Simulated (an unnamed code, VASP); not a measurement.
**TiTeS (1T-TiSTe, 2 layers, AB): VASP beside the unnamed code**

One calculation is typed for both programs; each brings its own data sets. How far apart do they land? Of the first pair: The structure shown is the start of the unnamed-code relaxation below; VASP solves that cell, so the two are compared at the walk's first step.

Program: the unnamed code. Level of theory: plane waves, with VASP 6.6.1 beside it; r2SCAN with D4. Results are calculated unless marked as measured.

### Step 1. Set-up

The cell holds 6 atoms: 2 Te, 2 Ti and 2 S. Cell: a = 3.580 Å, b = 3.580 Å, c = 50.793 Å, α = 90.0°, β = 90.0°, γ = 120.0°. Vacuum lies along c.

### Step 2. The unnamed code: relaxation, r2SCAN with D4

The unnamed code runs on its default PAW (the set named soft_2) files.

The two programs are compared at the cell with which this relaxation starts, whose forces are those of its first step.

The input, input.yaml:

```yaml
crystal:
  lattice:
    - [3.58, 0.0, 0.0]
    - [-1.79, 3.1003709455, 0.0]
    - [0.0, 0.0, 50.793498658]
  atoms:
    - { symbol: Te, position: [0.6666666667, 0.3333333333, 0.4026105809] }
    - { symbol: Ti, position: [0.0, 0.0, 0.4409556927] }
    - { symbol: S, position: [0.3333333333, 0.6666666667, 0.4689920946] }
    - { symbol: Te, position: [0.0, 0.0, 0.5310079054] }
    - { symbol: Ti, position: [0.3333333333, 0.6666666667, 0.5693530171] }
    - { symbol: S, position: [0.6666666667, 0.3333333333, 0.5973894191] }
  periodic: [true, true, false]
kpoints:
  mp_grid: { grid: [9, 9, 1] }
hamiltonian:
  xc: r2scan
  dispersion: d4
scf:
  occupations: { method: fermi_dirac, width: 0.05 }
  convergence: { dr2_threshold: 1.0e-09 }
relax:
  f_tol: 0.015
  max_steps: 90
  cell: {}
output:
  write_potential: true
  write_density: true
  volumetric_format: npy
```

Launch:

```console
> dft run input.yaml --threads 4 --pin off --max-ram 6144MiB --backend cpu --events-out ev --progress --plain --runs-dir out
```

Numbers of over 12 decimals in the logs are rounded to 6 here.

What it wrote:

```text
Warning: relax.cell: scf.convergence.dr2_threshold = 1e-9 eV is looser than the 1.51610371709e-10 eV advised for a relaxation that steers and ends on the stress (1e-10 eV for each atom of the cell: 6, times the square of relax.cell.stress_2d_tol = 0.05 N/m over 19.9 Å (the atoms' height at the walk's start and 5 Å past either face), 2.513e-2 GPa, over a crystal's default 0.05). What an SCF threshold leaves in a stress goes as its square root, and in the free energy as the threshold itself, and one threshold admits the most on a small cell: [figures from the program's tests cut] Set scf.convergence.dr2_threshold to 1.51610371709e-10 eV or tighter. [rest of the remark cut]
Engine: dft, x86_64-unknown-linux-gnu
Pseudopotentials: kind: paw
Pseudopotential: Te, paw, valence charge 16, recommended cutoff 500 eV (meta_gga), Te.paw
Pseudopotential: Ti, paw, valence charge 12, recommended cutoff 500 eV (meta_gga), Ti.paw
Pseudopotential: S, paw, valence charge 6, recommended cutoff 500 eV (meta_gga), S.paw
Functional definition: r2SCAN
  parameter k0 = 0.174
  parameter k1 = 0.065
  parameter a1 = 4.9479
  exchange = r2scan_x(k0 = k0, k1 = k1, a1 = a1)
  correlation = r2scan_c
Crystal: 6 atoms, lattice volume = 563.774 Å³
Basis set: ecut = 500 eV, 14489 PW (Γ), exchange–correlation on 108×108×1500 points (64 copies of the dense FFT grid, shifted against one another)
Bands: 41, of which v1, the nominal top of the filled ones, is band 34 counted from 1 (33 counted from 0)
Symmetry: 6 space group operations
Space group: P3m1 (ITA 156), of the structure as read, at distance tolerance 8.3e-5 Å
k-points: 12 of 81 (time reversal used)
Non-local potential: Te, projectors of the file, l = 0: 2, l = 1: 2, l = 2: 2, l = 3: 2
Non-local potential: Ti, projectors of the file, l = 0: 3, l = 1: 2, l = 2: 3, l = 3: 1
Non-local potential: S, projectors of the file, l = 0: 2, l = 1: 2, l = 2: 2
PAW form: soft (Blöchl's): semilocal exchange-correlation on the pseudo side does not see the compensation charge
PAW frozen core: Te, regenerated for the run's functional (the file was generated under x = pbe(κ = 0.804, μ = 0.219515), c = pbe(β = 0.066725))
PAW frozen core: Ti, regenerated for the run's functional (the file was generated under x = pbe(κ = 0.804, μ = 0.219515), c = pbe(β = 0.066725))
PAW frozen core: S, regenerated for the run's functional (the file was generated under x = pbe(κ = 0.804, μ = 0.219515), c = pbe(β = 0.066725))
PAW one-centre angular grid: Te, 590 points (default); XC on 160 Gauss nodes
PAW one-centre angular grid: Ti, 590 points (default); XC on 160 Gauss nodes
PAW one-centre angular grid: S, 302 points (default); XC on 160 Gauss nodes
Initial density: superposition of atomic densities (neutral atoms: chi_scale 0, normalization atom), corrected by the library's trained network
Initial wavefunctions: pseudopotential atomic-orbital guess
Functional: x = r2scan, c = r2scan; τ floored in thin density (d = 2e-4 eV/Å³)
SCF iter   1: F=—  HF=-20817.381731 eV  |F-HF|=—  |Δ(HF+E_count)|=         —  Δρ=1.09e-2  dr2=4.73e0  dr2_τ=5.98e-2  ethr=1.77e-3  ⟨swp⟩=12.8  Hψ=2889  notcnv=0
preconditioner: auto → LDOS  [insulator: Δε(μ)=0.246 eV  Ē_g=6.734 eV  σ=0.050 eV  W_gap=0.69  n_scr=30 (ndim 8)  ℏωp=8.8 eV  f_vac=0.729  D(μ)=0.98/eV (n_scr^D=8)  ε∞_Penn≈2.7  β→1.0]
SCF iter   2: F=—  HF=-20827.338007 eV  |F-HF|=—  |Δ(HF+E_count)|=    9.96e0  Δρ=1.26e-1  dr2=1.18e3  dr2_τ=4.17e0  ethr=1.77e-3  ⟨swp⟩=5.9  Hψ=1490  notcnv=0  defer=1  recentre
SCF iter   3: F=—  HF=-20817.374456 eV  |F-HF|=—  |Δ(HF+E_count)|=    9.96e0  Δρ=8.44e-3  dr2=3.51e0  dr2_τ=1.05e-2  ethr=1.77e-3  ⟨swp⟩=5.2  Hψ=1462  notcnv=0  defer=2
SCF iter   4: F=—  HF=-20817.270692 eV  |F-HF|=—  |Δ(HF+E_count)|=   1.04e-1  Δρ=3.87e-3  dr2=1.76e0  dr2_τ=2.66e-3  ethr=1.77e-3  ⟨swp⟩=3.0  Hψ=864  notcnv=0
SCF iter   5: F=—  HF=-20817.255215 eV  |F-HF|=—  |Δ(HF+E_count)|=   1.55e-2  Δρ=4.67e-3  dr2=1.46e0  dr2_τ=5.79e-3  ethr=1.77e-3  ⟨swp⟩=2.0  Hψ=684  notcnv=0
SCF iter   6: F=—  HF=-20817.237749 eV  |F-HF|=—  |Δ(HF+E_count)|=   1.75e-2  Δρ=3.23e-3  dr2=1.00e0  dr2_τ=2.42e-3  ethr=1.77e-3  ⟨swp⟩=1.9  Hψ=548  notcnv=0
SCF iter   7: F=—  HF=-20817.225655 eV  |F-HF|=—  |Δ(HF+E_count)|=   1.21e-2  Δρ=1.74e-3  dr2=1.62e-1  dr2_τ=6.15e-4  ethr=1.47e-3  ⟨swp⟩=2.9  Hψ=576  notcnv=0
[...]
Initial wavefunctions: pseudopotential atomic-orbital guess (no wavefunctions were taken with the density)
iter 1 solved again at ethr=1.16e-6 eV; its pass at ethr=3.10e-3 eV (dr2=7.89e-4 eV) is discarded
SCF iter   1: F=—  HF=-20817.653885 eV  |F-HF|=—  |Δ(HF+E_count)|=         —  Δρ=1.74e-5  dr2=6.65e-8  dr2_τ=2.00e-7  ethr=1.16e-6  ⟨swp⟩=5.1  Hψ=4692  notcnv=0
eigensolver tolerance schedule: the retry pair's looser diagonalisation over-reported the residual by 11866.95 of it (diagonalisation noise at an unbounded share of the residual, at the tolerance the schedule requests for it); recorded, not acted on — ethr = c·dr2/N_el stays at c = 1.0e-1
preconditioner: auto → LDOS  [insulator: Δε(μ)=0.228 eV  Ē_g=6.791 eV  σ=0.050 eV  W_gap=0.60  n_scr=30 (ndim 8)  ℏωp=8.8 eV  f_vac=0.734  D(μ)=1.57/eV (n_scr^D=10)  ε∞_Penn≈2.7  β→1.0]
SCF iter   2: F=—  HF=-20817.654113 eV  |F-HF|=—  |Δ(HF+E_count)|=   2.28e-4  Δρ=2.69e-6  dr2=1.59e-7  dr2_τ=2.64e-9  ethr=9.78e-11  ⟨swp⟩=6.2  Hψ=1904  notcnv=0
SCF iter   3: F=—  HF=-20817.654113 eV  |F-HF|=—  |Δ(HF+E_count)|=   7.62e-8  Δρ=2.77e-6  dr2=2.05e-7  dr2_τ=2.43e-9  ethr=9.78e-11  ⟨swp⟩=3.9  Hψ=1112  notcnv=0
SCF iter   4: F=—  HF=-20817.654113 eV  |F-HF|=—  |Δ(HF+E_count)|=   5.20e-8  Δρ=5.56e-7  dr2=4.73e-9  dr2_τ=1.08e-10  ethr=9.78e-11  ⟨swp⟩=2.4  Hψ=634  notcnv=0
SCF iter   5: F=-20817.654113 eV  HF=-20817.654113 eV  |F-HF|=3.06e-9  |Δ(HF+E_count)|=   5.85e-8  Δρ=1.71e-7  dr2=5.00e-10  dr2_τ=9.60e-12  ethr=1.47e-12  ⟨swp⟩=14.5  Hψ=4730  notcnv=0
SCF 6 converged in 5 iterations: F = -20817.654113 eV  dr2 = 5.00e-10
relax step   6: F+E_penalty+E_count = -20817.65411322 eV  Δ(F+E_penalty+E_count) = -2.418e-4 eV  max|allowed force component| = 2.819e-3 eV/Å  Δτ_max = 0.0000 Å  P = -0.023 N/m  Ω = 568.342 Å³  fix = [c, alpha, beta]  reactions: c -0.000 N/m  stress off target by 2.30e-2 N/m on what of the cell is left free  SCF on the basis re-selected at this cell (its energy is not comparable with the rows above)  (5 SCF iters)
basis re-selected at this cell: Δ(F+E_penalty+E_count) = -2.418e-4 eV, ΔP = +0.000 N/m vs the last step (what re-selecting the basis moved, of the pressure what is left beyond the Pulay correction that the steps carried, after the strain that the cell walked since its last selection, with what the two solves' SCF thresholds leave and, on support functions, any second-order correction that the steps lacked; it is no m [...]
WARN: The output density's exchange-correlation potential varies sharply where the density is thin. Do not read a vacuum level from v_tot or v_xc, or from such a field of the output density. On a cell that repeats whose density bears no net charge and no dipole along the vacuum's axis use v_es (v_loc + v_h of the components); under efield.dipole_correction with no amplitude use v_es + v_field, which holds any externa [...]
SCF converged after 5 iterations
Free energy (F): -20817.654113 eV
Harris-Foulkes:  -20817.654113 eV  (|F-HF|=3.06e-9)
Internal energy: -20817.640585 eV  (E = F + TS)
E sigma→0 (E₀):  -20817.647349 eV
Entropy (-TS):   -0.013528 eV (-2.255 meV/atom)
Fermi energy:    -4.977067 eV
--- Per-component energies (eV) ---
  E_band       = -1935.004607
  E_kinetic    = 1118.973523
  E_local      = -328933.401362  (includes V_loc(G=0)·N_el)
  E_nonlocal   = -550.975174
  E_hartree    = 164110.517382
  E_xc         = -601.396205
  E_vxc        = -680.251720  (∫ρ·V_xc dr)
  E_paw        = -12704.286986  (= ΣΔE_a)
  E_vpaw       = -1151.378180  (= ΣTr[D̂ρ^β])
  E_aug_tail   = 0.000114  (compensation charges beyond the density's cutoff)
  E_vtau       = 40.998778  (kinetic-family band-sum trace: ∫τ·v_τ [+ j·A + Jᵃ·Aᵃ] dr)
  E_ewald      = 156743.676804
  E_disp       = -0.591944  (pairwise vdW)
  E_core_change = -0.156737  (= ΣΔE_core)
  E_smearing   = -0.013528  (= −TS)
  E_closure    = 0.000000  (closes the sum)
  Σ components = -20817.654113   (vs F -20817.654113, Δ=0.00e0)
--- Forces (eV/Å), atoms counted from 1 ---
  atom   1  Te    -0.00000000     0.00000000     0.00282003
  atom   2  Ti    -0.00000000    -0.00000000     0.00134696
  atom   3  S     -0.00000000    -0.00000000    -0.00012124
  atom   4  Te     0.00000000     0.00000000    -0.00158064
  atom   5  Ti    -0.00000000    -0.00000000     0.00018111
  atom   6  S     -0.00000000    -0.00000000    -0.00264125
  max |Σ_I F_I| component: 4.97e-6 eV/Å
--- 2D stress c σ (N/m, compression-positive) ---
       -0.023018      -0.000000      -0.000000
       -0.000000      -0.023018      -0.000000
       -0.000000      -0.000000      -0.000000
  P = ½ c Tr σ = -0.0230 N/m
--- Band table (eV; the first three rows and the last of 12) ---
  k-point 0: bands = [... 30 lower, -4.7979, -4.7979, -4.7928, -4.7928, -4.2285, -4.2285, -4.1624, -4.1624, ... 3 higher]
  k-point 1: bands = [... 30 lower, -5.6453, -5.5922, -5.2125, -5.1826, -4.4810, -4.4393, -3.8922, -3.8395, ... 3 higher]
  k-point 2: bands = [... 30 lower, -6.7483, -6.4179, -5.6984, -5.6598, -4.6822, -4.6090, -3.7008, -3.6805, ... 3 higher]
  k-point 11: bands = [... 30 lower, -7.7912, -7.7863, -7.5159, -7.4464, -4.1296, -4.0785, -4.0303, -3.9771, ... 3 higher]
  the weakly bound empty levels are not read free of the cell's end (no_gap_told)
--- Relaxed structure (5 steps of the walk, 5 accepted, 1 SCFs on fresh bases) ---
  F+E_penalty+E_count = -20817.65411322 eV   max|allowed force component| = 2.819e-3 eV/Å   (the final SCF, on the basis selected at the relaxed cell)
  cell:  # Å, volume = 568.3424 Å³
    - [3.594477, 1.0714808356265951e-18, 0]
    - [-1.797238, 3.112908, 0]
    - [0, 0, 50.793498658]
  atoms:
    - { symbol: Te, position: [0.666667, 0.333333, 0.404950] }
    - { symbol: Ti, position: [0, 0, 0.441712] }
    - { symbol: S, position: [0.333333, 0.666667, 0.465597] }
    - { symbol: Te, position: [0, 0, 0.533546] }
    - { symbol: Ti, position: [0.333333, 0.666667, 0.570398] }
    - { symbol: S, position: [0.666667, 0.333333, 0.594106] }
```

Elapsed: 93 s, on 4 threads of Intel Xeon Platinum 8488C (Sapphire Rapids), shared host; peak memory 2 GiB.

In the SCF lines HF is the Harris–Foulkes energy and dr2 the Hartree energy of the density residual, in eV; the loop may stop once dr2 is under the threshold and the program's other checks hold. Hψ counts applications of the Hamiltonian.

[end of part 1 of 2]

[Lines on the potential files, build, host, timing and source positions are cut from VASP's logs without a mark.]

[Logs are printed without paths, hosts, clocks, repeated set-up lines and the standing remarks that a program may print on its own settings, such as how far it seeks lower states.]

[Hosts, paths, dates, database ids (printed as entryN), source tags and the programs' standing remarks are cut or masked in the printed files.]

[VASP runs that did not converge can be left out without a line of their own.]
